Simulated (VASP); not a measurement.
All values below come from PBE GGA, VASP's PBE PAW potentials (set 64) (plane waves; VASP).

Input for VASP

**KPOINTS**
```
Automatic mesh
0
Gamma
7 7 7
0 0 0
```

File POSCAR:
```
Sb
1.0
  3.9397108823  -2.1481716088  -0.0016863862
  3.9397108823   2.1481716088  -0.0016863862
  2.7699073237   0.0000000000   3.5303792563
Sb
2
Direct
  0.2329493557   0.2329493557   0.2329493557
  0.7670506443   0.7670506443   0.7670506443
```

### INCAR
```
ALGO = Normal
EDIFF = 1E-7
EDIFFG = -0.01
ENCUT = 520
GGA = PE
IBRION = 2
ISIF = 4
ISMEAR = 0
LASPH = .TRUE.
LCHARG = .FALSE.
LMAXMIX = 4
LREAL = .FALSE.
LWAVE = .FALSE.
NELM = 100
NSW = 30
PREC = Accurate
SIGMA = 0.05
SYSTEM = Sb
```

POTCAR, in this order: Sb (PBE.64 set). Program: vasp_std.

Predict the energy per atom (σ→0).

```json
{
 "energy per atom (σ→0)": "-4.133 eV/atom"
}
```

OSZICAR:
```
...
   5 F= -.82667903E+01 E0= -.82667903E+01  d E =-.402119E-03
       N       E                     dE             d eps       ncg     rms          rms(c)
DAV:   1    -0.826690189067E+01   -0.11163E-03   -0.70052E-03   818   0.489E-01    0.352E-02
DAV:   2    -0.826688865526E+01    0.13235E-04   -0.17131E-04   834   0.104E-01    0.207E-02
DAV:   3    -0.826688070978E+01    0.79455E-05   -0.48300E-05   989   0.423E-02    0.396E-03
DAV:   4    -0.826688104459E+01   -0.33481E-06   -0.41460E-06   822   0.159E-02    0.238E-03
DAV:   5    -0.826688108911E+01   -0.44520E-07   -0.35519E-07   861   0.436E-03
   6 F= -.82668811E+01 E0= -.82668811E+01  d E =-.492871E-03
```

The compound is Sb in the a7 structure. This cell is one point of a volume scan, at 0.94 of the reference volume. Symmetry was kept, so distortions that lower it aren't found.
